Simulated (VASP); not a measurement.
OSZICAR of a VASP run on MgO (rock salt):

File OSZICAR:
```
       N       E                     dE             d eps       ncg     rms          rms(c)
DAV:   1     0.195521929196E+02    0.19552E+02   -0.54244E+03   984   0.104E+03
DAV:   2    -0.145557700878E+02   -0.34108E+02   -0.32349E+02  1088   0.164E+02
DAV:   3    -0.150342384168E+02   -0.47847E+00   -0.47847E+00  1176   0.228E+01
DAV:   4    -0.150348150481E+02   -0.57663E-03   -0.57663E-03  1240   0.715E-01
DAV:   5    -0.150348152123E+02   -0.16416E-06   -0.16416E-06  1216   0.110E-02    0.719E+00
DAV:   6    -0.134842295801E+02    0.15506E+01   -0.94835E+00   896   0.222E+01    0.216E+00
DAV:   7    -0.134444831082E+02    0.39746E-01   -0.33730E-02   952   0.242E+00    0.125E+00
DAV:   8    -0.134212472236E+02    0.23236E-01   -0.20440E-02   912   0.200E+00    0.117E-01
DAV:   9    -0.134211916722E+02    0.55551E-04   -0.15678E-04  1368   0.131E-01    0.695E-02
DAV:  10    -0.134211782563E+02    0.13416E-04   -0.20152E-05   936   0.567E-02    0.730E-03
DAV:  11    -0.134211774458E+02    0.81048E-06   -0.34223E-06   728   0.130E-02
   1 F= -.12365577E+02 E0= -.12365577E+02  d E =-.123656E+02
```

Question: Which electronic solver shows in the log?

Answer: It is blocked Davidson (ALGO = Normal, or the opening steps of other solvers). The INCAR had ALGO = Normal.

Question: Can the final energy be trusted as converged?

Answer: The run converged. It stopped with EDIFF = 1E-6, NELM = 100, NSW = 40 and EDIFFG = -0.02 after 1 ionic step (LDA (Ceperley-Alder, Perdew-Zunger), plane waves, VASP's LDA PAW potentials (set 64)).

The compound is MgO in the rock salt structure. This run relaxes the cell under an external pressure of 10 GPa (PSTRESS = 100), so F in the last line is the enthalpy: the electronic energy of the last DAV step plus the pressure times the volume.
